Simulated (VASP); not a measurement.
OSZICAR of a VASP run on CsBr (CsCl type):

OSZICAR:
```
...
RMM:   2    -0.766333178071E+02    0.81214E+00   -0.39004E+00   820   0.144E+01
RMM:   3    -0.767006655042E+02   -0.67348E-01   -0.71095E-02   839   0.153E+00
RMM:   4    -0.767013508248E+02   -0.68532E-03   -0.21914E-03   869   0.250E-01
RMM:   5    -0.767013834470E+02   -0.32622E-04   -0.72801E-05   881   0.390E-02
RMM:   6    -0.767013841056E+02   -0.65867E-06    0.12719E-06   883   0.821E-03
RMM:   7    -0.767013841154E+02   -0.97786E-08    0.43796E-06   813   0.229E-03
RMM:   8    -0.767013841227E+02   -0.73374E-08    0.62411E-06   682   0.130E-03
RMM:   9    -0.767013841739E+02   -0.51194E-07    0.78059E-06   587   0.115E-03
RMM:  10    -0.767013842593E+02   -0.85312E-07    0.18821E-05   532   0.113E-03
RMM:  11    -0.767013842620E+02   -0.27286E-08   -0.58998E-06   515   0.113E-03
RMM:  12    -0.767013842639E+02   -0.19616E-08    0.10922E-05   520   0.112E-03
 Linear response to external field (no local field effect), progress :
  Direction:   1
       N       E                     dE             d eps       ncg     rms          rms(c)
RMM:   1    -0.412431945702E+00   -0.41243E+00   -0.10531E+00   956   0.322E+00
RMM:   2    -0.411354166126E+00    0.10778E-02   -0.87783E-03   848   0.548E-01
RMM:   3    -0.411421924596E+00   -0.67758E-04   -0.11749E-04   847   0.469E-02
RMM:   4    -0.411423471481E+00   -0.15469E-05   -0.25225E-06   863   0.626E-03
RMM:   5    -0.411423501060E+00   -0.29578E-07   -0.39536E-08   767   0.962E-04
RMM:   6    -0.411423501626E+00   -0.56575E-09    0.65657E-08   593   0.219E-04
 Linear response to external field (no local field effect), progress :
  Direction:   2
       N       E                     dE             d eps       ncg     rms          rms(c)
RMM:   1    -0.508124303797E+00   -0.50812E+00   -0.13689E+00   946   0.345E+00
RMM:   2    -0.506645764365E+00    0.14785E-02   -0.11735E-02   859   0.624E-01
RMM:   3    -0.506731772998E+00   -0.86009E-04   -0.16905E-04   856   0.547E-02
RMM:   4    -0.506733757109E+00   -0.19841E-05   -0.41130E-06   883   0.761E-03
RMM:   5    -0.506733795005E+00   -0.37897E-07   -0.23128E-07   793   0.119E-03
RMM:   6    -0.506733797102E+00   -0.20972E-08   -0.92828E-08   634   0.247E-04
 Linear response to external field (no local field effect), progress :
  Direction:   3
       N       E                     dE             d eps       ncg     rms          rms(c)
RMM:   1    -0.707539926077E+00   -0.70754E+00   -0.21554E+00   912   0.385E+00
RMM:   2    -0.707190993152E+00    0.34893E-03   -0.15599E-02   832   0.612E-01
RMM:   3    -0.707315909624E+00   -0.12492E-03   -0.21465E-04   846   0.564E-02
RMM:   4    -0.707318448002E+00   -0.25384E-05   -0.50751E-06   860   0.775E-03
RMM:   5    -0.707318503071E+00   -0.55069E-07   -0.21563E-07   757   0.123E-03
RMM:   6    -0.707318504977E+00   -0.19060E-08   -0.28847E-08   599   0.275E-04
 Linear response to external field, progress :
  Direction:   1
       N       E                     dE             d eps       ncg     rms          rms(c)
RMM:   1    -0.542647772304E+00   -0.54265E+00   -0.15253E+00  1878   0.351E+00
RMM:   2    -0.541730583268E+00    0.91719E-03   -0.11934E-02  1679   0.591E-01    0.147E+00
RMM:   3    -0.488712363644E+00    0.53018E-01   -0.78776E-02  1623   0.144E+00    0.711E-01
RMM:   4    -0.498333330167E+00   -0.96210E-02   -0.58295E-02  1628   0.121E+00    0.166E-01
RMM:   5    -0.509538006429E+00   -0.11205E-01   -0.12900E-03  1708   0.248E-01    0.181E-02
RMM:   6    -0.509490372214E+00    0.47634E-04   -0.47858E-05  1720   0.305E-02    0.129E-02
RMM:   7    -0.509639286246E+00   -0.14891E-03   -0.20230E-06  1702   0.842E-03    0.372E-03
RMM:   8    -0.509717114061E+00   -0.77828E-04   -0.10828E-07  1781   0.238E-03    0.842E-04
RMM:   9    -0.509714868042E+00    0.22460E-05    0.40500E-08  1724   0.532E-04    0.673E-05
RMM:  10    -0.509711996882E+00    0.28712E-05    0.37252E-08  1529   0.195E-04    0.329E-05
RMM:  11    -0.509712387061E+00   -0.39018E-06    0.29816E-08   914   0.106E-04    0.171E-05
RMM:  12    -0.509712389945E+00   -0.28836E-08    0.39093E-08   827   0.106E-04    0.298E-06
 Linear response to external field, progress :
  Direction:   2
       N       E                     dE             d eps       ncg     rms          rms(c)
RMM:   1    -0.542716690040E+00   -0.54272E+00   -0.15260E+00  1876   0.351E+00
RMM:   2    -0.541727952650E+00    0.98874E-03   -0.12108E-02  1679   0.594E-01    0.147E+00
RMM:   3    -0.488720954167E+00    0.53007E-01   -0.78853E-02  1624   0.144E+00    0.711E-01
RMM:   4    -0.498329852907E+00   -0.96089E-02   -0.58186E-02  1625   0.121E+00    0.166E-01
RMM:   5    -0.509524040023E+00   -0.11194E-01   -0.12827E-03  1711   0.247E-01    0.180E-02
RMM:   6    -0.509491910629E+00    0.32129E-04   -0.46932E-05  1720   0.300E-02    0.128E-02
RMM:   7    -0.509643176329E+00   -0.15127E-03   -0.20935E-06  1705   0.845E-03    0.356E-03
RMM:   8    -0.509717327698E+00   -0.74151E-04   -0.20361E-07  1784   0.228E-03    0.849E-04
RMM:   9    -0.509714871846E+00    0.24559E-05   -0.11718E-07  1724   0.517E-04    0.657E-05
RMM:  10    -0.509712228811E+00    0.26430E-05   -0.64270E-08  1531   0.186E-04    0.243E-05
RMM:  11    -0.509712461896E+00   -0.23308E-06   -0.30398E-08   927   0.964E-05    0.163E-05
RMM:  12    -0.509712473038E+00   -0.11142E-07   -0.60717E-08   832   0.961E-05    0.267E-06
 Linear response to external field, progress :
  Direction:   3
       N       E                     dE             d eps       ncg     rms          rms(c)
RMM:   1    -0.542731727080E+00   -0.54273E+00   -0.15261E+00  1873   0.350E+00
RMM:   2    -0.541730021548E+00    0.10017E-02   -0.12046E-02  1679   0.594E-01    0.147E+00
RMM:   3    -0.488716566657E+00    0.53013E-01   -0.78827E-02  1622   0.144E+00    0.711E-01
RMM:   4    -0.498334459488E+00   -0.96179E-02   -0.58302E-02  1626   0.121E+00    0.166E-01
RMM:   5    -0.509532815909E+00   -0.11198E-01   -0.12972E-03  1709   0.248E-01    0.179E-02
RMM:   6    -0.509491702706E+00    0.41113E-04   -0.50051E-05  1720   0.305E-02    0.128E-02
RMM:   7    -0.509639686333E+00   -0.14798E-03   -0.23514E-06  1700   0.841E-03    0.379E-03
RMM:   8    -0.509717305969E+00   -0.77620E-04   -0.25120E-07  1773   0.242E-03    0.880E-04
RMM:   9    -0.509715080568E+00    0.22254E-05   -0.11513E-07  1719   0.537E-04    0.644E-05
RMM:  10    -0.509712206534E+00    0.28740E-05   -0.13001E-07  1522   0.188E-04    0.250E-05
RMM:  11    -0.509712462817E+00   -0.25628E-06   -0.58176E-08   932   0.993E-05    0.159E-05
RMM:  12    -0.509712463521E+00   -0.70378E-09   -0.80034E-08   811   0.972E-05    0.228E-06
 Linear response DOF=           2
 Linear response progress:
  Degree of freedom:   1/  2
       N       E                     dE             d eps       ncg     rms          rms(c)
RMM:   1    -0.170978020958E+00   -0.17098E+00    0.11162E-01  1794   0.195E+00
RMM:   2    -0.172842222217E+00   -0.18642E-02   -0.23353E-03  1519   0.324E-01    0.187E-02
RMM:   3    -0.172874788240E+00   -0.32566E-04   -0.46764E-05  1697   0.454E-02    0.821E-03
RMM:   4    -0.172852079749E+00    0.22708E-04   -0.84222E-06  1699   0.175E-02    0.205E-03
RMM:   5    -0.172848728708E+00    0.33510E-05   -0.15468E-07  1762   0.275E-03    0.432E-04
RMM:   6    -0.172848010931E+00    0.71778E-06   -0.14361E-08  1764   0.647E-04    0.131E-04
RMM:   7    -0.172847366638E+00    0.64429E-06   -0.67135E-09  1741   0.137E-04    0.339E-05
RMM:   8    -0.172846983761E+00    0.38288E-06   -0.70589E-09  1790   0.697E-05    0.433E-06
RMM:   9    -0.172846961612E+00    0.22149E-07   -0.97628E-09  1754   0.419E-05    0.193E-06
RMM:  10    -0.172846969438E+00   -0.78260E-08   -0.15518E-08  1612   0.376E-05    0.664E-07
 Linear response progress:
  Degree of freedom:   2/  2
       N       E                     dE             d eps       ncg     rms          rms(c)
RMM:   1    -0.143656433260E+00   -0.14366E+00    0.65863E-02  1987   0.189E+00
RMM:   2    -0.143057491500E+00    0.59894E-03   -0.26719E-03  1533   0.276E-01    0.451E-02
RMM:   3    -0.143396402761E+00   -0.33891E-03   -0.11243E-04  1604   0.502E-02    0.232E-02
RMM:   4    -0.143794020694E+00   -0.39762E-03   -0.58192E-05  1556   0.363E-02    0.836E-03
RMM:   5    -0.143798238646E+00   -0.42180E-05   -0.33778E-06  1726   0.108E-02    0.248E-03
RMM:   6    -0.143800484743E+00   -0.22461E-05   -0.57849E-08  1745   0.117E-03    0.125E-03
RMM:   7    -0.143802094420E+00   -0.16097E-05   -0.27964E-08  1652   0.861E-04    0.380E-04
RMM:   8    -0.143800507187E+00    0.15872E-05   -0.43807E-09  1767   0.207E-04    0.471E-05
RMM:   9    -0.143800513478E+00   -0.62913E-08   -0.71787E-09  1736   0.885E-05    0.154E-05
 Linear response finished
```

Which electronic solver shows in the log?

It is RMM-DIIS, which VASP uses in the linear-response part of a run, shown here. It doesn't tell the ALGO of the ground-state run before it: the INCAR had ALGO = Normal.

Did the linear response converge?

Yes, it finished. The run had EDIFF = 1E-8, NELM = 100 (LDA (Ceperley-Alder, Perdew-Zunger), plane waves, VASP's LDA PAW potentials (set 64)).

The compound is CsBr in the CsCl type structure. It was relaxed first, which changed the volume by -10 %.
